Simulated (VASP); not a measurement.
# LuBi (F-43m) in VASP: single point with PBEsol

Aim: the single point of LuBi with PBEsol.

Everything below comes from runs of VASP 6.6.1. Logs are shortened: lines on timing, memory, paths and dates and some standing lists are left out, and cuts for length are marked.

## 1. The cell of the first run

Symmetry: F-43m, No. 216, cubic system. Conventional cell: a = 6.925 Å, b = 6.925 Å, c = 6.925 Å, α = 90.00°, β = 90.00°, γ = 90.00°. Within 3.9 Å of Lu (site symmetry -43m) lie 4 Bi at 3.00 Å. Within 3.9 Å of Bi (site symmetry -43m) lie 4 Lu at 3.00 Å.

## 2. Single point, PBEsol

Input file INCAR:

```
ALGO     = Normal         # electronic algorithm
EDIFF    = 1E-6           # SCF threshold, eV
ENCUT    = 520            # plane-wave cutoff, eV
GGA      = PS             # functional
ISIF     = 2              # what is computed and relaxed
ISMEAR   = 0              # smearing method
LASPH    = True           # aspherical terms in the spheres
LCHARG   = False          # write CHGCAR
LREAL    = False          # projectors in reciprocal space
LWAVE    = False          # write WAVECAR
NBANDS   = 27             # bands
NELM     = 100            # most SCF steps
PREC     = Accurate       # precision mode
SIGMA    = 0.01           # smearing width, eV
```

Input file KPOINTS:

```
k-points
0
Gamma
  4 4 4
```

Input file POSCAR:

```
LuBi
1.0
    0.0000000000      3.4623562600      3.4623562600
    3.4623562600      0.0000000000      3.4623562600
    3.4623562600      3.4623562600      0.0000000000
Lu Bi
1 1
Direct
    0.0000000000      0.0000000000      0.0000000000
    0.2500000000      0.2500000000      0.2500000000
```

Potentials or basis: VASP PAW PBE potentials, release 64 (Lu, Bi_d).

Started as:

```
> cat potpaw_PBE.64/Lu/POTCAR potpaw_PBE.64/Bi_d/POTCAR > POTCAR
> mpirun -np 1 vasp_std > vasp.out
```

OUTCAR:

```text
EDIFF = 1E-6
   ENCUT = 520
   GGA = PS
   ISIF = 2
   ISMEAR = 0
   LASPH = True
   LREAL = False
   NELM = 100
   PREC = Accurate

 ion  position               nearest neighbor table
   1  0.000  0.000  0.000-   2 3.00   2 3.00   2 3.00   2 3.00
   2  0.250  0.250  0.250-   1 3.00   1 3.00   1 3.00   1 3.00

  LATTYP: Found a face centered cubic cell.
 ALAT       =     6.9247125200

  Lattice vectors:

 A1 = (   0.0000000000,   3.4623562600,   3.4623562600)
 A2 = (   3.4623562600,   0.0000000000,   3.4623562600)
 A3 = (   3.4623562600,   3.4623562600,   0.0000000000)

Analysis of symmetry for initial positions (statically):
=====================================================================
 Subroutine PRICEL returns:
 Original cell was already a primitive cell.

 Routine SETGRP: Setting up the symmetry group for a
 face centered cubic supercell.

 Subroutine GETGRP returns: Found 24 space group operations
 (whereof 24 operations were pure point group operations)
 out of a pool of 48 trial point group operations.

The static configuration has the point symmetry T_d .

Analysis of symmetry for dynamics (positions and initial velocities):
=====================================================================
 Subroutine PRICEL returns:
 Original cell was already a primitive cell.

 Routine SETGRP: Setting up the symmetry group for a
 face centered cubic supercell.

 Subroutine GETGRP returns: Found 24 space group operations
 (whereof 24 operations were pure point group operations)
 out of a pool of 48 trial point group operations.

The dynamic configuration has the point symmetry T_d .

 Subroutine INISYM returns: Found 24 space group operations
 (whereof 24 operations are pure point group operations),
 and found     1 'primitive' translations

----------------------------------------------------------------------------------------

                                     Primitive cell

  volume of cell :      83.0128

  direct lattice vectors                    reciprocal lattice vectors
     0.000000000  3.462356260  3.462356260    -0.144410327  0.144410327  0.144410327
     3.462356260  0.000000000  3.462356260     0.144410327 -0.144410327  0.144410327
     3.462356260  3.462356260  0.000000000     0.144410327  0.144410327 -0.144410327

  length of vectors
     4.896511181  4.896511181  4.896511181     0.250126024  0.250126024  0.250126024

  position of ions in fractional coordinates (direct lattice)
     0.000000000  0.000000000  0.000000000
     0.250000000  0.250000000  0.250000000

  ion indices of the primitive-cell ions
   primitive index   ion index
                 1           1
                 2           2

----------------------------------------------------------------------------------------

 KPOINTS: k-points

Automatic generation of k-mesh.
 Grid dimensions read from file:
 generate k-points for:    4    4    4

 Generating k-lattice:

  Cartesian coordinates                     Fractional coordinates (reciprocal lattice)
    -0.036102582  0.036102582  0.036102582     0.250000000  0.000000000  0.000000000
     0.036102582 -0.036102582  0.036102582     0.000000000  0.250000000  0.000000000
     0.036102582  0.036102582 -0.036102582     0.000000000  0.000000000  0.250000000

  Length of vectors
     0.062531506  0.062531506  0.062531506

  Shift w.r.t. Gamma in fractional coordinates (k-lattice)
     0.000000000  0.000000000  0.000000000

 Subroutine IBZKPT returns following result:
 ===========================================

 Found      8 irreducible k-points:

 Following reciprocal coordinates:
            Coordinates               Weight
  0.000000  0.000000  0.000000      1.000000
  0.250000  0.000000  0.000000      8.000000
  0.500000  0.000000  0.000000      4.000000
  0.250000  0.250000  0.000000      6.000000
  0.500000  0.250000  0.000000     24.000000
 -0.250000  0.250000  0.000000     12.000000
  0.500000  0.500000  0.000000      3.000000
 -0.250000  0.500000  0.250000      6.000000
   k-points           NKPTS =      8   k-points in BZ     NKDIM =      8   number of bands    NBANDS=     27
   number of dos      NEDOS =    301   number of ions     NIONS =      2
   total plane-waves  NPLWV =  46656
   dimension x,y,z NGX =    36 NGY =   36 NGZ =   36
   dimension x,y,z NGXF=    72 NGYF=   72 NGZF=   72
   ions per type =               1   1
   NGX,Y,Z   is equivalent  to a cutoff of  12.22, 12.22, 12.22 a.u.
   NGXF,Y,Z  is equivalent  to a cutoff of  24.45, 24.45, 24.45 a.u.
 SYSTEM =  unknown system
   PREC   = accura    normal or accurate (medium, high low for compatibility)
   ISTART =      0    job   : 0-new  1-cont  2-samecut
   ICHARG =      2    charge: 1-file 2-atom 10-const
   ISPIN  =      1    spin polarized calculation?
   LNONCOLLINEAR =      F non collinear calculations
   LSORBIT =      F    spin-orbit coupling
   LASPH  =      T    aspherical Exc in radial PAW
   ENCUT  =  520.0 eV  38.22 Ry    6.18 a.u.   9.10  9.10  9.10*2*pi/ulx,y,z
   NELM   =    100;   NELMIN=  2; NELMDL= -5     # of ELM steps
   EDIFF  = 0.1E-05   stopping-criterion for ELM
   LREAL  =      F    real-space projection
   EDIFFG = 0.1E-04   stopping-criterion for IOM
   NSW    =      0    number of steps for IOM
   IBRION =     -1    ionic relax: 0-MD 1-quasi-New 2-CG
   NFREE  =      0    steps in history (QN), initial steepest desc. (CG)
   ISIF   =      2    stress and relaxation
   ISYM   =      2    0-nonsym 1-usesym 2-fastsym
   POTIM  = 0.5000    time-step for ionic-motion
   TEBEG  =    0.0;   TEEND  =   0.0 temperature during run
   PSTRESS=    0.0 pullay stress
   NELECT =      40.0000    total number of electrons
   NUPDOWN=      -1.0000    fix difference up-down
   EMIN   =  10.00;   EMAX   =-10.00  energy-range for DOS
   EFERMI =   0.00;   METHOD = LEGACY
   ISMEAR =     0;   SIGMA  =   0.01  broadening in eV -4-tet -1-fermi 0-gaus
   EFERMI_NEDOS =   21; number of points for ismear=-14 and -15
   IALGO  =     38    algorithm
   IMIX   =      4    mixing-type and parameters
     AMIX     =   0.40;   BMIX     =  1.00
     AMIX_MAG =   1.60;   BMIX_MAG =  1.00
  volume/ion in A,a.u.               =      41.51       280.10
  Fermi-wavevector in a.u.,A,eV,Ry     =   1.283452  2.425373 22.412195  1.647250
  Thomas-Fermi vector in A             =   2.415704
   LORBIT       =      0    0 simple, 1 ext, 2 COOP (PROOUT), +10 PAW based schemes
   GGA     = PS    functional components
   LHFCALC =     F    Hartree Fock is set to
   AEXX    =    0.0000 exact exchange contribution
   IVDW    =     0    specifies the selected vdW correction
   LEPSILON=     F    determine dielectric tensor
   LRPA    =     F    only Hartree local field effects (RPA)
 non-spin polarized calculation
 Gauss-broadening in eV      SIGMA  =   0.01
  energy-cutoff  :      520.00
  volume of cell :       83.01
 maximum number of plane-waves:      2252
   NGX = 19   NGY = 19   NGZ = 19

 number of electron      40.0000000 magnetization

 Free energy of the ion-electron system (eV)
  ---------------------------------------------------
  ext. energy  EPLUGINS =         0.00000000
  ---------------------------------------------------
  free energy    TOTEN  =        -9.64777745 eV

  energy without entropy =       -9.64777745  energy(sigma->0) =       -9.64777745

 E-fermi :   1.6069     XC(G=0):  -8.7356

 val. band max:        1.4876661935   @ k =   0.5000   0.5000   0.0000
 cond. band min:       2.9297344736   @ k =   0.5000   0.5000   0.0000
 fundamental gap:      1.4420682801
 Fermi energy:         1.6068886889

 k-point     1 :       0.0000    0.0000    0.0000
  band No.  band energies     occupation
      1     -54.6372      2.00000
      2     -25.2886      2.00000
      3     -25.2886      2.00000
      4     -25.2886      2.00000
      5     -19.1472      2.00000
      6     -19.1472      2.00000
[... 19 lines left out ...]
     26       8.1639      0.00000
     27       8.4283      0.00000

 k-point     2 :       0.2500    0.0000    0.0000
  band No.  band energies     occupation
      1     -54.6371      2.00000
      2     -25.2914      2.00000
      3     -25.2885      2.00000
      4     -25.2885      2.00000
      5     -19.1569      2.00000
      6     -19.1497      2.00000
[... 19 lines left out ...]
     26       7.1887      0.00000
     27       8.3112      0.00000

 k-point     3 :       0.5000    0.0000    0.0000
  band No.  band energies     occupation
      1     -54.6370      2.00000
      2     -25.2942      2.00000
      3     -25.2884      2.00000
      4     -25.2884      2.00000
      5     -19.1666      2.00000
      6     -19.1514      2.00000
[... 19 lines left out ...]
     26       5.9882      0.00000
     27       9.8506      0.00000

 k-point     4 :       0.2500    0.2500    0.0000
  band No.  band energies     occupation
      1     -54.6371      2.00000
      2     -25.2921      2.00000
      3     -25.2886      2.00000
      4     -25.2886      2.00000
      5     -19.1593      2.00000
      6     -19.1506      2.00000
[... 19 lines left out ...]
     26       6.3660      0.00000
     27       8.4185      0.00000

 k-point     5 :       0.5000    0.2500    0.0000
  band No.  band energies     occupation
      1     -54.6370      2.00000
      2     -25.2936      2.00000
      3     -25.2898      2.00000
      4     -25.2885      2.00000
      5     -19.1658      2.00000
      6     -19.1558      2.00000
[... 19 lines left out ...]
     26       7.2989      0.00000
     27       9.1541      0.00000

 k-point     6 :      -0.2500    0.2500    0.0000
  band No.  band energies     occupation
      1     -54.6370      2.00000
      2     -25.2924      2.00000
      3     -25.2903      2.00000
      4     -25.2884      2.00000
      5     -19.1628      2.00000
      6     -19.1552      2.00000
[... 19 lines left out ...]
     26       6.7301      0.00000
     27       8.2525      0.00000

 k-point     7 :       0.5000    0.5000    0.0000
  band No.  band energies     occupation
      1     -54.6370      2.00000
      2     -25.2956      2.00000
      3     -25.2886      2.00000
      4     -25.2886      2.00000
      5     -19.1698      2.00000
      6     -19.1541      2.00000
[... 19 lines left out ...]
     26       8.2890      0.00000
     27       9.0958      0.00000

 k-point     8 :      -0.2500    0.5000    0.2500
  band No.  band energies     occupation
      1     -54.6370      2.00000
      2     -25.2927      2.00000
      3     -25.2915      2.00000
      4     -25.2886      2.00000
      5     -19.1662      2.00000
      6     -19.1578      2.00000
[... 19 lines left out ...]
     26       8.8245      0.00000
     27       9.0706      0.00000

------------------------ aborting loop because EDIFF is reached ----------------------------------------

  FORCE on cell =-STRESS in cart. coord.  units (eV):
  Direction    XX          YY          ZZ          XY          YZ          ZX
  --------------------------------------------------------------------------------------
  -------------------------------------------------------------------------------------
  Total       -0.3880573     -0.3880573     -0.3880573     -0.0000000     -0.0000000     -0.0000000
  in kB       -7.4896434     -7.4896434     -7.4896434     -0.0000000     -0.0000000     -0.0000000
  external PRESSURE =      -7.4896434 kB  Pullay stress =       0.0000000 kB

 VOLUME and BASIS-vectors are now :
 -----------------------------------------------------------------------------
  energy-cutoff  :      520.00
  volume of cell :       83.01
      direct lattice vectors                 reciprocal lattice vectors
     0.000000000  3.462356260  3.462356260    -0.144410327  0.144410327  0.144410327
     3.462356260  0.000000000  3.462356260     0.144410327 -0.144410327  0.144410327
     3.462356260  3.462356260  0.000000000     0.144410327  0.144410327 -0.144410327

 POSITION                                       TOTAL-FORCE (eV/Angst)
 -----------------------------------------------------------------------------------
      0.00000      0.00000      0.00000         0.000000      0.000000      0.000000
      1.73118      1.73118      1.73118        -0.000000     -0.000000     -0.000000
 -----------------------------------------------------------------------------------
    total drift:                                0.000000      0.000000      0.000000

  FREE ENERGIE OF THE ION-ELECTRON SYSTEM (eV)
  ---------------------------------------------------
  free  energy   TOTEN  =        -9.6477774489 eV

  energy  without entropy=       -9.6477774489  energy(sigma->0) =       -9.64777745
```

Run time: 18 s. Hardware: 1 thread of Intel Xeon 6975P-C, shared host; peak memory 0.21 GiB.

What came out:

```yaml
Free_energy: -9.6478 eV
Pressure: -0.7 GPa
Band_gap_on_the_k_mesh: 1.44 eV, direct
```

Caveat: the PAW data sets were made with another functional, which shifts forces and pressure a little; spin-orbit coupling is left out, which moves the levels of the heavy elements. A k mesh can miss the band edges.
